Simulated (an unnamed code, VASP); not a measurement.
**AlAs (honeycomb AlAs, 1 layer): VASP beside the unnamed code**

Aim: how closely do two programs agree when they are given the same cell, functional and k mesh? Of the first pair: The structure shown is the start of the unnamed-code relaxation below; VASP solves that cell, so the two are compared at the walk's first step.

Main program and level: unnamed code; plane waves, with VASP 6.6.1 beside it; PBE.

## Step 1: The starting structure

The cell holds 2 atoms: 1 As and 1 Al. Cell: a = 4.070 Å, b = 4.070 Å, c = 22.500 Å, α = 90.0°, β = 90.0°, γ = 120.0°. Vacuum lies along c.

## Step 2: unnamed code: relaxation, PBE

The unnamed code runs on its default PAW (the set named soft_2) files.

The two programs are compared at the cell with which this relaxation starts, whose forces are those of its first step.

The input, input.yaml:

```yaml
crystal:
  lattice:
    - [4.07, 0.0, 0.0]
    - [-2.035, 3.5247233934, 0.0]
    - [0.0, 0.0, 22.5]
  atoms:
    - { symbol: As, position: [0.6666666667, 0.3333333333, 0.4888888889] }
    - { symbol: Al, position: [0.3333333333, 0.6666666667, 0.5111111111] }
kpoints:
  mp_grid: { grid: [12, 12, 1] }
hamiltonian:
  xc: pbe
scf:
  occupations: { method: fermi_dirac, width: 0.05 }
  convergence: { dr2_threshold: 1.0e-08 }
efield:
  axis: 3
  dipole_correction: true
  ramp_position: 0.97
  ramp_width: 0.04
relax:
  f_tol: 0.01
  cell: { fix: [c, alpha, beta] }
output:
  write_potential: true
  write_density: true
  volumetric_format: npy
```

Run with:

```sh
> dft run input.yaml --threads 4 --pin off --max-ram 8192MiB --backend cpu --events-out ev --progress --plain --runs-dir out
```

Numbers of over 12 decimals in the logs are rounded to 6 here.

The log of the run:

```text
Warning: relax.cell: scf.convergence.dr2_threshold = 1e-8 eV is looser than the 2e-10 eV advised for a relaxation that steers and ends on the stress (1e-10 eV for each atom of the cell: 2). What an SCF threshold leaves in a stress goes as its square root, and in the free energy as the threshold itself, and one threshold admits the most on a small cell: [figures from the program's tests cut] Set scf.convergence.dr2_threshold to 2e-10 eV or tighter. The threshold is an SCF's pass mark: one that does not reach it within its budget of iterations ends unconverged, or closes short of it on a stop that the run arms, and scf.convergence.dr2_threshold's page says what that costs each kind of run
Engine: dft, aarch64-unknown-linux-gnu
Pseudopotentials: kind: paw
Pseudopotential: As, paw, valence charge 15, recommended cutoff 420 eV (normal), As.paw
Pseudopotential: Al, paw, valence charge 3, recommended cutoff 420 eV (normal), Al.paw
Functional definition: PBE
  parameter kappa = 0.804
  parameter beta = 0.066725
  exchange = pbe_x(kappa = kappa, mu = beta*pi^2/3)
  correlation = pbe_c(beta = beta)
Crystal: 2 atoms, lattice volume = 322.777 Å³
Basis set: ecut = 420 eV, 6291 PW (Γ), exchange–correlation on 60×60×320 points (8 copies of the dense FFT grid, shifted against one another)
Bands: 13, of which v1, the nominal top of the filled ones, is band 9 counted from 1 (8 counted from 0)
Symmetry: 6 space group operations
Space group: P3m1 (ITA 156), of the structure as read, at distance tolerance 6.9e-5 Å
k-points: 19 of 144 (time reversal used)
Non-local potential: As, projectors of the file, l = 0: 2, l = 1: 2, l = 2: 3, l = 3: 1
Non-local potential: Al, projectors of the file, l = 0: 2, l = 1: 2, l = 2: 1
PAW form: soft (Blöchl's): semilocal exchange-correlation on the pseudo side does not see the compensation charge
PAW one-centre angular grid: As, 590 points (default); XC on 64 Gauss nodes
PAW one-centre angular grid: Al, 110 points (default); XC on 64 Gauss nodes
Initial density: superposition of atomic densities (neutral atoms: chi_scale 0, normalization atom), corrected by the library's trained network
Initial wavefunctions: pseudopotential atomic-orbital guess
Functional: x = pbe(κ = 0.804, μ = 0.219515), c = pbe(β = 0.066725)
SCF iter   1: F=—  HF=-5393.600429 eV  |F-HF|=—  |Δ(HF+E_count)|=         —  Δρ=1.61e-3  dr2=1.41e-2  ethr=1.77e-3  p=0.064 e·Å  D=3.57e-2 V/Å  ΔV_dip=-0.80 eV  dr2_dipole=3.72e-5  V_vac-E_F(+/−)=3.75/4.55 eV  ⟨swp⟩=6.9  Hψ=1755  notcnv=0
efield: sawtooth ramp at fractional position 0.9700 (set: `efield.ramp_position`, or a place that a band, a saddle search or an elastic batch's reference lends), width 0.0400; the density the first Hamiltonian is built on has a dipole p = 0.064 e·Å; the dipole correction subtracts the counter field D = 3.57e-2 V/Å, which shifts the + side's vacuum level by -0.80 eV against the − side's; the planar-averaged density in the ramp window peaks in size at 5.6e-7 e/Å³
preconditioner: auto → none  [insulator: Δε(μ)=1.684 eV  Ē_g=8.471 eV  σ=0.050 eV  W_gap=1.00  n_scr=12 (ndim 8)  ℏωp=5.8 eV  f_vac=0.775  D(μ)=0.00/eV (n_scr^D=0)  ε∞_Penn≈1.5]
SCF iter   2: F=—  HF=-5393.602684 eV  |F-HF|=—  |Δ(HF+E_count)|=   2.26e-3  Δρ=7.14e-4  dr2=4.60e-3  ethr=7.81e-5  p=0.058 e·Å  D=3.25e-2 V/Å  ΔV_dip=-0.73 eV  dr2_dipole=5.92e-4  V_vac-E_F(+/−)=3.91/4.64 eV  ⟨swp⟩=2.8  Hψ=554  notcnv=0
SCF iter   3: F=—  HF=-5393.603775 eV  |F-HF|=—  |Δ(HF+E_count)|=   1.09e-3  Δρ=4.67e-4  dr2=4.55e-3  ethr=2.56e-5  p=0.078 e·Å  D=4.37e-2 V/Å  ΔV_dip=-0.98 eV  dr2_dipole=6.22e-4  V_vac-E_F(+/−)=3.79/4.77 eV  ⟨swp⟩=2.8  Hψ=398  notcnv=0
SCF iter   4: F=—  HF=-5393.603147 eV  |F-HF|=—  |Δ(HF+E_count)|=   6.27e-4  Δρ=1.60e-4  dr2=8.36e-5  ethr=2.53e-5  p=0.068 e·Å  D=3.83e-2 V/Å  ΔV_dip=-0.86 eV  dr2_dipole=2.74e-6  V_vac-E_F(+/−)=3.87/4.73 eV  ⟨swp⟩=2.1  Hψ=359  notcnv=0
SCF iter   5: F=—  HF=-5393.603289 eV  |F-HF|=—  |Δ(HF+E_count)|=   1.42e-4  Δρ=4.74e-5  dr2=5.50e-6  ethr=4.65e-7  p=0.069 e·Å  D=3.88e-2 V/Å  ΔV_dip=-0.87 eV  dr2_dipole=5.86e-8  V_vac-E_F(+/−)=3.87/4.74 eV  ⟨swp⟩=2.2  Hψ=387  notcnv=0
SCF iter   6: F=—  HF=-5393.603310 eV  |F-HF|=—  |Δ(HF+E_count)|=   2.14e-5  Δρ=5.63e-6  dr2=1.63e-7  ethr=3.06e-8  p=0.069 e·Å  D=3.89e-2 V/Å  ΔV_dip=-0.88 eV  dr2_dipole=5.15e-9  V_vac-E_F(+/−)=3.87/4.74 eV  ⟨swp⟩=2.1  Hψ=384  notcnv=0
SCF iter   7: F=-5393.603310 eV  HF=-5393.603310 eV  |F-HF|=1.52e-8  |Δ(HF+E_count)|=   3.60e-8  Δρ=1.60e-6  dr2=6.41e-9  ethr=5.56e-11  p=0.069 e·Å  D=3.89e-2 V/Å  ΔV_dip=-0.88 eV  dr2_dipole=1.69e-11  V_vac-E_F(+/−)=3.87/4.74 eV  ⟨swp⟩=7.4  Hψ=1518  notcnv=0
[...]
SCF iter   4: F=—  HF=-5393.607655 eV  |F-HF|=—  |Δ(HF+E_count)|=   9.77e-6  Δρ=4.08e-5  dr2=8.79e-6  ethr=3.32e-7  p=0.063 e·Å  D=3.58e-2 V/Å  ΔV_dip=-0.80 eV  dr2_dipole=9.88e-7  V_vac-E_F(+/−)=3.91/4.71 eV  ⟨swp⟩=1.9  Hψ=269  notcnv=0
SCF iter   5: F=—  HF=-5393.607659 eV  |F-HF|=—  |Δ(HF+E_count)|=   3.91e-6  Δρ=1.13e-5  dr2=5.44e-7  ethr=4.88e-8  p=0.063 e·Å  D=3.55e-2 V/Å  ΔV_dip=-0.80 eV  dr2_dipole=4.59e-8  V_vac-E_F(+/−)=3.91/4.71 eV  ⟨swp⟩=2.0  Hψ=282  notcnv=0
SCF iter   6: F=—  HF=-5393.607659 eV  |F-HF|=—  |Δ(HF+E_count)|=   2.12e-7  Δρ=1.74e-6  dr2=1.09e-8  ethr=3.02e-9  p=0.063 e·Å  D=3.55e-2 V/Å  ΔV_dip=-0.80 eV  dr2_dipole=6.50e-10  V_vac-E_F(+/−)=3.91/4.71 eV  ⟨swp⟩=2.0  Hψ=319  notcnv=0
SCF iter   7: F=-5393.607659 eV  HF=-5393.607659 eV  |F-HF|=1.09e-10  |Δ(HF+E_count)|=   1.10e-8  Δρ=1.94e-7  dr2=1.98e-10  ethr=5.56e-11  p=0.063 e·Å  D=3.55e-2 V/Å  ΔV_dip=-0.80 eV  dr2_dipole=2.59e-14  V_vac-E_F(+/−)=3.91/4.71 eV  ⟨swp⟩=8.5  Hψ=1254  notcnv=0
SCF 3 converged in 7 iterations: F = -5393.607659 eV  dr2 = 1.98e-10
relax step   3: F+E_penalty+E_count = -5393.60765891 eV  Δ(F+E_penalty+E_count) = -1.208e-3 eV  max|allowed force component| = 8.041e-3 eV/Å  Δτ_max = 0.0152 Å  P = +0.003 GPa  Ω = 320.674 Å³  energy of the carried Pulay correction = +5.312e-5 eV  fix = [c, alpha, beta]  reactions: c -0.002 GPa  (7 SCF iters, accepted)
[...]
relax step   4: F+E_penalty+E_count = -5393.60768908 eV  Δ(F+E_penalty+E_count) = -3.017e-5 eV  max|allowed force component| = 1.237e-3 eV/Å  Δτ_max = 0.0034 Å  P = +0.001 GPa  Ω = 320.893 Å³  energy of the carried Pulay correction = +4.755e-5 eV  fix = [c, alpha, beta]  reactions: c -0.000 GPa  (5 SCF iters, accepted)
[...]
relax step   5: F+E_penalty+E_count = -5393.60764096 eV  Δ(F+E_penalty+E_count) = +4.812e-5 eV  max|allowed force component| = 1.271e-3 eV/Å  Δτ_max = 0.0000 Å  P = +0.001 GPa  Ω = 320.893 Å³  fix = [c, alpha, beta]  reactions: c -0.000 GPa  stress off target by 1.37e-3 GPa on what of the cell is left free  SCF on the basis re-selected at this cell (its energy is not comparable with the rows above)  (3 SCF iters)
basis re-selected at this cell: Δ(F+E_penalty+E_count) = +4.812e-5 eV, ΔP = -0.000 GPa vs the last step (what re-selecting the basis moved, of the pressure what is left beyond the Pulay correction that the steps carried, after the strain that the cell walked since its last selection, with what the two solves' SCF thresholds leave and, on support functions, any second-order correction that the steps lacked; it is no m [...]
SCF converged after 3 iterations
Free energy (F): -5393.607641 eV
Harris-Foulkes:  -5393.607641 eV  (|F-HF|=2.25e-9)
Internal energy: -5393.607641 eV  (E = F + TS)
E sigma→0 (E₀):  -5393.607641 eV
Fermi energy:    -2.696988 eV
Dipole field:    D = 0.034919 V/Å  (p = 0.061924 e·Å, saw-weighted, corrected)
Work function:   Φ+ = 3.9233 eV   Φ− = 4.7090 eV
Levels:          The Fermi level and band energies are counted from a zero that moves with the ramp; work functions are not
--- Per-component energies (eV) ---
  E_band       = -439.984401
  E_kinetic    = 124.048491
  E_local      = -8528.354742  (includes V_loc(G=0)·N_el)
  E_nonlocal   = -659.851271
  E_hartree    = 4251.194309
  E_xc         = -117.398773
  E_vxc        = -106.054695  (∫ρ·V_xc dr)
  E_paw        = -2302.844539  (= ΣΔE_a)
  E_vpaw       = 227.884279  (= ΣTr[D̂ρ^β])
  E_aug_tail   = 0.000006  (compensation charges beyond the density's cutoff)
  E_efield     = 0.001081  (sawtooth field / dipole correction)
  E_vefield    = -0.047255  (∫n·V_field dr)
  E_ewald      = 1839.597797
  E_smearing   = -0.000000  (= −TS)
  E_closure    = 0.000000  (closes the sum)
  Σ components = -5393.607641   (vs F -5393.607641, Δ=0.00e0)
--- Forces (eV/Å), atoms counted from 1 ---
  atom   1  As     0.00000000     0.00000000     0.00129765
  atom   2  Al     0.00000000    -0.00000000    -0.00124367
  max |Σ_I F_I| component: 5.40e-5 eV/Å
--- Stress (GPa, compression-positive) ---
        0.001371      -0.000000       0.000000
       -0.000000       0.001371      -0.000000
        0.000000      -0.000000      -0.000260
  P = ⅓ Tr σ = 0.0008 GPa (0.008 kbar)
--- Band table (eV; the first three rows and the last of 19) ---
  k-point 0: bands = [... 5 lower, -14.4353, -5.6069, -4.1570, -4.1570, -1.8791, 0.1514, 1.1460, 1.1460]
  k-point 1: bands = [... 5 lower, -14.3804, -5.5877, -4.6863, -4.2556, -1.4180, 0.2589, 1.0527, 1.3888]
  k-point 2: bands = [... 5 lower, -14.2213, -5.9869, -5.1401, -4.4965, -0.8952, 0.2939, 1.3380, 1.7387]
  k-point 18: bands = [... 5 lower, -13.1689, -8.5021, -6.7766, -3.5755, -1.4171, 1.4570, 2.6907, 3.3640]
--- Relaxed structure (4 steps of the walk, 4 accepted, 1 SCFs on fresh bases) ---
  F+E_penalty+E_count = -5393.60764096 eV   max|allowed force component| = 1.271e-3 eV/Å   (the final SCF, on the basis selected at the relaxed cell)
  cell:  # Å, volume = 320.8933 Å³
    - [4.058110, 0, 0]
    - [-2.029055, 3.514426, 0]
    - [0, 0, 22.5]
  atoms:
    - { symbol: As, position: [0.666667, 0.333333, 0.490242] }
    - { symbol: Al, position: [0.333333, 0.666667, 0.509758] }
```

The job ended after 8 s (4 threads of Arm Neoverse V2, shared host; peak memory 0.56 GiB).

## Step 3: VASP: single point, PBE, start cell, pair 1

The same cell, functional, mesh and smearing now go to VASP, with its own data sets.

Lines of VASP's logs that name or quote its potential files are left out.

The input, INCAR:

```
SYSTEM = AlAs
PREC = Accurate
ENCUT = 400
EDIFF = 1E-06
NELM = 120
ISMEAR = -1
SIGMA = 0.05
LREAL = .FALSE.
ALGO = Normal
GGA = PE
NBANDS = 10
LORBIT = 11
LWAVE = .FALSE.
LCHARG = .FALSE.
ISIF = 2
LDIPOL = .TRUE.
IDIPOL = 3
DIPOL = 0.5 0.5 0.5
LVHAR = .TRUE.
LASPH = .TRUE.
GGA_COMPAT = .FALSE.
EFERMI = MIDGAP
NELMDL = -8
```

The input, POSCAR:

```
AlAs
1.0
    4.0700000000      0.0000000000      0.0000000000
   -2.0350000000      3.5247230000      0.0000000000
    0.0000000000      0.0000000000     22.5000000000
As Al
1 1
Direct
    0.6666667140      0.3333334279      0.4888888889
    0.3333334279      0.6666668558      0.5111111111
```

The input, KPOINTS:

```
Automatic mesh
0
Gamma
12 12 1
0 0 0
```

Potentials, in the order of the species: As and Al (PBE family, release 64).

Run with:

```sh
> mpirun -np 1 vasp_std
```

The log of the run:

```text
[banner, memory and clock lines left out]
running    1 mpi-ranks, on    1 nodes
 distrk:  each k-point on    1 cores,    1 groups
 distr:  one band on    1 cores,    1 groups

 POSCAR found type information on POSCAR AsAl
 POSCAR found :  2 types and       2 ions
 LDA part: xc-table for (Slater+PW92), standard interpolation
 POSCAR, INCAR and KPOINTS ok, starting setup
 FFT: planning ... GRIDC
 FFT: planning ... GRID_SOFT
 FFT: planning ... GRID
 WAVECAR not read
 entering main loop
       N       E                     dE             d eps       ncg     rms          rms(c)
DAV:   1     0.380414749004E+02    0.38041E+02   -0.18555E+03   380   0.394E+02
DAV:   2    -0.464406711880E+01   -0.42686E+02   -0.39474E+02   558   0.751E+01
DAV:   3    -0.877561640821E+01   -0.41315E+01   -0.41256E+01   550   0.296E+01
DAV:   4    -0.885363391446E+01   -0.78018E-01   -0.78005E-01   598   0.477E+00
DAV:   5    -0.885386940380E+01   -0.23549E-03   -0.23548E-03   548   0.263E-01
DAV:   6    -0.885387474267E+01   -0.53389E-05   -0.53389E-05   590   0.369E-02
DAV:   7    -0.885387484898E+01   -0.10631E-06   -0.10570E-06   592   0.414E-03
DAV:   8    -0.885387485078E+01   -0.18003E-08   -0.18729E-08   588   0.568E-04    0.340E+00
DAV:   9    -0.845069703072E+01    0.40318E+00   -0.11085E+00   466   0.335E+00    0.186E+00
DAV:  10    -0.838812117771E+01    0.62576E-01   -0.28292E-01   574   0.197E+00    0.753E-01
DAV:  11    -0.837735873252E+01    0.10762E-01   -0.31871E-02   580   0.784E-01    0.178E-01
DAV:  12    -0.837558817394E+01    0.17706E-02   -0.54015E-03   592   0.313E-01    0.915E-02
DAV:  13    -0.837476545735E+01    0.82272E-03   -0.78273E-04   530   0.122E-01    0.418E-02
DAV:  14    -0.837421276676E+01    0.55269E-03   -0.87759E-04   514   0.107E-01    0.303E-02
DAV:  15    -0.837487290123E+01   -0.66013E-03   -0.32161E-04   440   0.782E-02    0.165E-02
DAV:  16    -0.837519546684E+01   -0.32257E-03   -0.11906E-04   484   0.497E-02    0.111E-02
DAV:  17    -0.837571125852E+01   -0.51579E-03   -0.52733E-05   490   0.288E-02    0.111E-02
DAV:  18    -0.837576589083E+01   -0.54632E-04   -0.20914E-06   546   0.636E-03    0.524E-03
DAV:  19    -0.837599083113E+01   -0.22494E-03   -0.18674E-05   430   0.133E-02    0.223E-03
DAV:  20    -0.837601681436E+01   -0.25983E-04   -0.13279E-06   520   0.364E-03    0.101E-03
DAV:  21    -0.837604218387E+01   -0.25370E-04   -0.19242E-06   462   0.391E-03    0.699E-04
DAV:  22    -0.837604525591E+01   -0.30720E-05   -0.97032E-08   554   0.101E-03    0.265E-04
DAV:  23    -0.837604700220E+01   -0.17463E-05   -0.76085E-08   468   0.778E-04    0.232E-04
DAV:  24    -0.837604759190E+01   -0.58970E-06   -0.32809E-08   468   0.488E-04
   1 F= -.83760476E+01 E0= -.83760476E+01  d E =-.196599E-08
```

(Continued in part 2 of 2.)

[Lines on the potential files, build, host, timing and source positions are cut from VASP's logs without a mark.]

[Logs are printed without paths, hosts, clocks, repeated set-up lines and the standing remarks that a program may print on its own settings, such as how far it seeks lower states.]

[Hosts, paths, dates, database ids (printed as entryN), source tags and the programs' standing remarks are cut or masked in the printed files.]

[VASP runs that did not converge can be left out without a line of their own.]
